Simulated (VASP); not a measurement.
Input:

```
CELL_PARAMETERS angstrom
      2.88000     0.00000     0.00000
      0.00000     2.88000     0.00000
      0.00000     0.00000     2.88000
ATOMIC_POSITIONS crystal
  Cr 0.00000 0.00000 0.00000
  Cr 0.50000 0.50000 0.50000
```
Starting moments (μB, in the order of the record's atoms Cr Cr): 1.5 -1.5.

The numbers are results of optB86b-vdW, VASP's PBE PAW potentials (set 64) (plane waves; VASP), not measurements. Run with 520 eV cut-off, 11×11×11 Γ-centred mesh, first-order Methfessel-Paxton smearing of 0.10 eV, potentials Cr_pv.

Energy and stress use the plane-wave basis of the starting cell.

Problem. The ions, cell shape and volume are relaxed. Give the cell that the relaxation ends in.

Solution. 
```
CELL_PARAMETERS angstrom
      2.82548     0.00000     0.00000
      0.00000     2.82548     0.00000
      0.00000     0.00000     2.82548
ATOMIC_POSITIONS crystal
  Cr 0.00000 0.00000 0.00000
  Cr 0.50000 0.50000 0.50000
```
Space group Im-3m (229), at a tolerance of 0.03 Å. The cell ends with 0.00 μB, on the sites -0.02 0.02 μB.

Problem. How do energy and volume change from the first to the last step?

Solution. The energy (σ→0) changes by -16.8 meV/atom and the volume by -5.6 %, in 4 ionic steps.

This run relaxes bcc Cr from an antiferromagnetic start. The moments all but vanish on the way, so the final cell is that of a practically non-magnetic state. Symmetry was kept, so distortions that lower it aren't found.
